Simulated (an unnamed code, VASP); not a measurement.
# C3N: VASP beside the unnamed code, part 2 of 2

One calculation is typed for both programs; each brings its own data sets. How far apart do they land? The cell is taken from a series of runs on this material, whose earlier steps may have relaxed, scaled, displaced or heated it; both programs get it as it stands.

VASP 6.6.1 and the unnamed code.

So far: The starting structure; VASP: single point, PBE; the unnamed code: single point, PBE; Differences.

## (5) VASP: single point, r2SCAN

Level of this step: r2SCAN; plane waves and PAW (N, C) (VASP).

A single point takes one fixed geometry, so differences don't come from the geometry; what else differs is listed under the comparison.

File INCAR:

```
SYSTEM = C3N
PREC = Accurate
ENCUT = 580
EDIFF = 1E-06
NELM = 120
ISMEAR = 0
SIGMA = 0.01
LREAL = .FALSE.
ALGO = Normal
METAGGA = R2SCAN
LASPH = .TRUE.
NBANDS = 25
LORBIT = 11
LWAVE = .FALSE.
LCHARG = .FALSE.
ISIF = 2
LDIPOL = .TRUE.
IDIPOL = 3
DIPOL = 0.5 0.5 0.5
LVHAR = .TRUE.
GGA_COMPAT = .FALSE.
EFERMI = MIDGAP
NELMDL = -8
LMIXTAU = .TRUE.
KPAR = 2
```

File POSCAR:

```
C3N
1.0
    4.8594418736      0.0000000000      0.0000000000
   -2.4297209368      4.2084001108      0.0000000000
    0.0000000000      0.0000000000     23.2000000000
N C
2 6
Direct
    0.3333333334      0.6666666668      0.5000000000
    0.6666666668      0.3333333334      0.5000000000
    0.1666506102      0.3333012202      0.5000000000
    0.3333012202      0.1666506102      0.5000000000
    0.1666506102      0.8333493900      0.5000000000
    0.8333493900      0.1666506102      0.5000000000
    0.6666987800      0.8333493900      0.5000000000
    0.8333493900      0.6666987800      0.5000000000
```

File KPOINTS:

```
Automatic mesh
0
Gamma
6 6 1
0 0 0
```

Potentials, in the order of the species: N and C (PBE family, release 64).

Run with:

```console
$ mpirun -np 2 vasp_std
```

Numbers of over 12 decimals in the logs are rounded to 6 here.

Log:

```text
[banner, memory and clock lines left out]
running    2 mpi-ranks, on    1 nodes
[...]
|                                                                             |
|               ----> ADVICE to this user running VASP <----                  |
|                                                                             |
|     You enforced a specific xc type in the INCAR file but a different       |
|     [... a line on the potential file left out ...]
|     I HOPE YOU KNOW WHAT YOU ARE DOING!                                     |
|                                                                             |

 LDA part: xc-table for (None), standard interpolation
 POSCAR, INCAR and KPOINTS ok, starting setup
[...]
entering main loop
       N       E                     dE             d eps       ncg     rms          rms(c)
DAV:   1     0.318938136682E+03    0.31894E+03   -0.13027E+04   406   0.106E+03
DAV:   2    -0.313346313346E+02   -0.35027E+03   -0.33267E+03   568   0.230E+02
DAV:   3    -0.874181248479E+02   -0.56083E+02   -0.55793E+02   412   0.112E+02
DAV:   4    -0.890787110959E+02   -0.16606E+01   -0.16502E+01   472   0.244E+01
[...]
DAV:  53    -0.759605645633E+02   -0.54642E-05   -0.19454E-07   238   0.369E-03    0.535E-03
DAV:  54    -0.759605584774E+02    0.60859E-05   -0.27801E-07   238   0.446E-03    0.499E-03
DAV:  55    -0.759605587883E+02   -0.31098E-06   -0.10967E-07   289   0.275E-03
   1 F= -.75960559E+02 E0= -.75960559E+02  d E =0.000000E+00
```

Hardware: 2 MPI ranks of Intel Xeon Platinum 8259CL at 2.50GHz (Skylake/Cascade Lake), shared host.

From OUTCAR (step 5):

```text
  Total       -2.1519483     -2.1519483     -0.1552417      0.0000000      0.0000000     -0.0000000
  in kB       -7.2669307     -7.2669307     -0.5242368      0.0000000      0.0000000     -0.0000000
  external PRESSURE =      -5.0193661 kB  Pullay stress =       0.0000000 kB

 POSITION                                       TOTAL-FORCE (eV/Angst)
 -----------------------------------------------------------------------------------
      0.00000      2.80560     11.60000         0.000000     -0.000000     -0.000000
      2.42972      1.40280     11.60000         0.000000     -0.000000     -0.000000
      0.00000      1.40266     11.60000         0.000000     -0.143591      0.000000
      1.21474      0.70133     11.60000        -0.124354     -0.071796     -0.000000
     -1.21498      3.50707     11.60000        -0.124354      0.071796      0.000000
      3.64470      0.70133     11.60000         0.124354     -0.071796     -0.000000
      1.21498      3.50707     11.60000         0.124354      0.071796      0.000000
      2.42972      2.80574     11.60000         0.000000      0.143591     -0.000000
 -----------------------------------------------------------------------------------
    total drift:                               -0.000000     -0.000001      0.000000

  FREE ENERGIE OF THE ION-ELECTRON SYSTEM (eV)
  ---------------------------------------------------
  free  energy   TOTEN  =       -75.9605587883 eV

  energy  without entropy=      -75.9605587883  energy(sigma->0) =      -75.96055879

[... 1 part as in an earlier step ...]

[... 2 further parts left out ...]
[key lines of the parts left out:]
E-fermi :  -1.6270
```

## (6) the unnamed code: single point, r2SCAN

The same cell, functional and mesh now go to the unnamed code, which takes its cutoff from its data sets.

The cell is taken from a series of runs on this material, whose earlier steps may have relaxed, scaled, displaced or heated it; both programs get it as it stands.

File input.yaml:

```yaml
crystal:
  lattice:
    - [4.8594418736, 0.0, 0.0]
    - [-2.4297209368, 4.2084001108, 0.0]
    - [0.0, 0.0, 23.2]
  atoms:
    - { symbol: "N", position: [0.3333333333, 0.6666666667, 0.5] }
    - { symbol: "N", position: [0.6666666667, 0.3333333333, 0.5] }
    - { symbol: C, position: [0.1666506101, 0.3333012201, 0.5] }
    - { symbol: C, position: [0.3333012201, 0.1666506101, 0.5] }
    - { symbol: C, position: [0.1666506101, 0.8333493899, 0.5] }
    - { symbol: C, position: [0.8333493899, 0.1666506101, 0.5] }
    - { symbol: C, position: [0.6666987799, 0.8333493899, 0.5] }
    - { symbol: C, position: [0.8333493899, 0.6666987799, 0.5] }
  periodic: [true, true, false]
kpoints:
  mp_grid: { grid: [6, 6, 1] }
  band_path:
    path:
      - [0.0, 0.0, 0.0]
      - [0.5, 0.0, 0.0]
      - [0.3333333333, 0.3333333333, 0.0]
      - [0.25, 0.0, 0.0]
    npoints: 1
hamiltonian:
  xc: r2scan
  pseudopotentials: { kind: paw, paw: { folder: soft_1 } }
scf:
  occupations: { method: fixed }
  n_extra_bands: 6
output:
  eigenvalues: true
```

Run with:

```console
$ dft run input.yaml --threads 4 --pin off --max-ram 17510MiB --backend cpu --events-out ev --progress --plain --runs-dir out
```

Log:

```text
[...]
Crystal: 8 atoms, lattice volume = 474.451 Å³
Basis set: ecut = 500 eV, 12019 PW (Γ), exchange–correlation on 144×144×720 points (64 copies of the dense FFT grid, shifted against one another)
Bands: 23, of which v1, the nominal top of the filled ones, is band 17 counted from 1 (16 counted from 0)
Symmetry: 24 space group operations
[...]
k-points: 7 of 36
[...]
k-point 1: bands = [... 13 lower, -9.5491, -7.9498, -7.2979, -4.1623, -2.4108, -1.9027, -0.7021 (-0.7023°), 0.2562 (0.1995°), ... 2 higher]
  k-point 2: bands = [... 13 lower, -10.3336, -8.6519, -7.4955, -3.5061, -1.8013, 0.0313 (0.0313°), 0.0991 (0.0986°), 0.9648 (0.9081°), ... 2 higher]
  k-point 6: bands = [... 13 lower, -11.3889, -10.4113, -5.3761, -5.3761, 1.0045 (1.0045°), 1.0045 (1.0045°), 2.0206 (2.0201°), 2.0259, ... 2 higher]
  ° read free of the cell's end (the report's vacuum.weakly_bound_levels)
[key lines of the parts left out:]
SCF converged after 8 iterations
Free energy (F): -2277.571061 eV
Fermi energy:    -3.243523 eV
```

Elapsed: 6.7 s, on 4 threads of Arm Neoverse V1, shared host; peak memory 1.5 GiB.

## (7) Side by side

What differs besides the data sets and the points named for the pairs above, as far as they apply: VASP keeps PBE cores, the unnamed code makes them for the functional; fixed occupations in the unnamed code, narrow Gaussian smearing in VASP; the cutoff is 500 eV in the unnamed code and 580 eV in VASP. Total energies have different zeros and are not compared.

Both answers:

```csv
quantity,unnamed code,VASP,difference
gap on the k mesh (eV),0.536,0.520,+0.016
```

A gap on the mesh is an upper bound, since the band edges may lie between its points. Where the cell holds vacuum, a pressure given here is an average over it and none of the material.

## (8) Results

```yaml
difference_in_gap_on_the_k_mesh_single_point_pbe: 0.0047 eV
difference_in_gap_on_the_k_mesh_single_point_r2scan: 0.016 eV
```

The difference in gap on the k mesh is 0.016 eV (single point, r2SCAN), within the 0.08 eV picked in this series as the mark of a large difference. Such differences can come from data sets, numerical settings and the points named under the comparisons, not from the functional's error against experiment.

[Lines on the potential files, build, host, timing and source positions are cut from VASP's logs without a mark.]

[Logs are printed without paths, hosts, clocks, repeated set-up lines and the standing remarks that a program may print on its own settings, such as how far it seeks lower states.]

[Hosts, paths, dates, database ids (printed as entryN), source tags and the programs' standing remarks are cut or masked in the printed files.]

[VASP runs that did not converge can be left out without a line of their own.]
